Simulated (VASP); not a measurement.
Method: r2SCAN meta-GGA, VASP's PBE PAW potentials (set 64) (plane waves; VASP).

The input files of a VASP run:

POSCAR:
```
AlN
4.9738820
  0.3122001401  -0.5407465037   0.0000000000
  0.3122001401   0.5407465037   0.0000000000
  0.0000000000   0.0000000000   1.0000000532
Al N
2 2
Cart
  0.3021476299  -0.1802491951   0.5000726932
  0.3122001401   0.1802491951   0.0000726666
  0.3122001401  -0.1802491951   0.8819273803
  0.3122001401   0.1802491951   0.3819273537
```

INCAR:
```
SYSTEM = AlN
PREC = Accurate
ENCUT = 600
EDIFF = 1E-7
NELM = 100
ALGO = Normal
LREAL = .FALSE.
LASPH = .TRUE.
ISMEAR = 0
SIGMA = 0.05
METAGGA = R2SCAN
LMIXTAU = .TRUE.
LWAVE = .FALSE.
LCHARG = .FALSE.
ISIF = 2
```

File KPOINTS:
```
Automatic mesh
0
G
8 8 4
0 0 0
```

POTCAR, in this order: Al N (PBE.64 set). Program: vasp_std.

Output of the run:

File OSZICAR:
```
       N       E                     dE             d eps       ncg     rms          rms(c)
DAV:   1     0.502470141788E+02    0.50247E+02   -0.85697E+03  3168   0.139E+03
DAV:   2    -0.424796413698E+02   -0.92727E+02   -0.85037E+02  4656   0.258E+02
DAV:   3    -0.470682795391E+02   -0.45886E+01   -0.45683E+01  4180   0.616E+01
DAV:   4    -0.471092747840E+02   -0.40995E-01   -0.40985E-01  3668   0.673E+00
DAV:   5    -0.471098717305E+02   -0.59695E-03   -0.59693E-03  4092   0.813E-01    0.126E+01
DAV:   6    -0.389967023778E+02    0.81132E+01   -0.14512E+01  3860   0.303E+01    0.565E+00
DAV:   7    -0.379074420738E+02    0.10893E+01   -0.69211E-01  3304   0.889E+00    0.311E+00
DAV:   8    -0.400981242077E+02   -0.21907E+01   -0.15396E+00  3996   0.118E+01    0.230E+00
DAV:   9    -0.382229822891E+02    0.18751E+01   -0.98275E-01  3168   0.107E+01    0.453E-01
DAV:  10    -0.381749079763E+02    0.48074E-01   -0.70160E-02  3392   0.333E+00    0.477E-01
DAV:  11    -0.382277581832E+02   -0.52850E-01   -0.52082E-03  3464   0.964E-01    0.390E-01
DAV:  12    -0.384010598449E+02   -0.17330E+00   -0.47099E-02  3172   0.273E+00    0.212E-01
DAV:  13    -0.384328209900E+02   -0.31761E-01   -0.14151E-02  3720   0.149E+00    0.164E-01
DAV:  14    -0.384337041373E+02   -0.88315E-03   -0.72393E-04  3420   0.358E-01    0.112E-01
DAV:  15    -0.384349000783E+02   -0.11959E-02   -0.79134E-04  3308   0.395E-01    0.455E-02
DAV:  16    -0.384349046673E+02   -0.45890E-05   -0.13745E-04  3444   0.176E-01    0.258E-02
DAV:  17    -0.384349589838E+02   -0.54316E-04   -0.17032E-05  3744   0.658E-02    0.146E-02
DAV:  18    -0.384349645146E+02   -0.55309E-05   -0.97832E-06  3204   0.505E-02    0.146E-02
DAV:  19    -0.384349696920E+02   -0.51774E-05   -0.30381E-06  3324   0.263E-02    0.444E-03
DAV:  20    -0.384349704436E+02   -0.75160E-06   -0.96277E-07  3564   0.151E-02    0.119E-03
DAV:  21    -0.384349707054E+02   -0.26176E-06   -0.11623E-07  2380   0.366E-03    0.189E-03
DAV:  22    -0.384349707030E+02    0.23952E-08   -0.25365E-08  1696   0.241E-03
   1 F= -.38434971E+02 E0= -.38434971E+02  d E =-.615435E-16
```

**OUTCAR**
```
------------------------ aborting loop because EDIFF is reached ----------------------------------------
  FORCE on cell =-STRESS in cart. coord.  units (eV):
  Direction    XX          YY          ZZ          XY          YZ          ZX
  --------------------------------------------------------------------------------------
  Total        0.0782409      0.0318235      0.0276977      0.4528058      0.0362299      0.2665701
  in kB        3.0171803      1.2272012      1.0680990     17.4614091      1.3971227     10.2796590
  external PRESSURE =       1.7708268 kB  Pullay stress =       0.0000000 kB
  volume of cell :       41.55
      direct lattice vectors                 reciprocal lattice vectors
     1.552846657 -2.689609301  0.000000000     0.321989295 -0.185900606  0.000000000
     1.552846657  2.689609301  0.000000000     0.321989295  0.185900606  0.000000000
     0.000000000  0.000000000  4.973882265     0.000000000  0.000000000  0.201050195
 POSITION                                       TOTAL-FORCE (eV/Angst)
 -----------------------------------------------------------------------------------
      1.50285     -0.89654      2.48730         0.827672      0.067838      0.046938
      1.55285      0.89654      0.00036        -0.034604     -0.002147      0.009945
      1.55285     -0.89654      4.38660        -0.083075     -0.000128     -0.013599
      1.55285      0.89654      1.89966        -0.709993     -0.065563     -0.043284
 -----------------------------------------------------------------------------------
    total drift:                                0.000042     -0.000007     -0.017942
  FREE ENERGIE OF THE ION-ELECTRON SYSTEM (eV)
  ---------------------------------------------------
  free  energy   TOTEN  =       -38.4349707030 eV

  energy  without entropy=      -38.4349707030  energy(sigma->0) =      -38.43497070
```
(Selected blocks of OUTCAR.)

The compound is AlN in the wurtzite structure. This cell was strained or had an atom moved on purpose.
